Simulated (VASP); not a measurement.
Input:

```
CELL_PARAMETERS angstrom
     11.19215     0.00000     0.00000
      0.00000     3.81867     0.00000
      0.00000     0.00000     4.58927
ATOMIC_POSITIONS crystal
  Ge 0.12870 0.25000 0.11996
  Ge 0.37130 0.75000 0.61996
  Ge 0.87130 0.75000 0.88004
  Ge 0.62870 0.25000 0.38004
  Se 0.85061 0.25000 0.50997
  Se 0.64939 0.75000 0.00997
  Se 0.14939 0.75000 0.49003
  Se 0.35061 0.25000 0.99003
```

Level of theory: r2SCAN meta-GGA, VASP's PBE PAW potentials (set 64) (plane waves; VASP). Numerical set-up: 400 eV cut-off, 3×7×6 Γ-centred mesh, tetrahedra with Blöchl corrections, potentials Ge_d Se.

### Question
What does the run give for the energy per atom (σ→0), band gap (over mesh and band path) with the smallest direct gap where there is one?

### Answer

| Property | Result |
|---|---|
| band gap (over mesh and band path) | 1.13 eV |
| smallest direct gap (over mesh and band path) | 1.13 eV |
| energy per atom (σ→0) | -1378.8 kJ/mol of atoms |

The absolute energy has meaning only against runs of the same code, potentials and settings.

The structure was generated: GeSe was put into the GeS type (Pnma), which need not be its known phase. It was relaxed first.
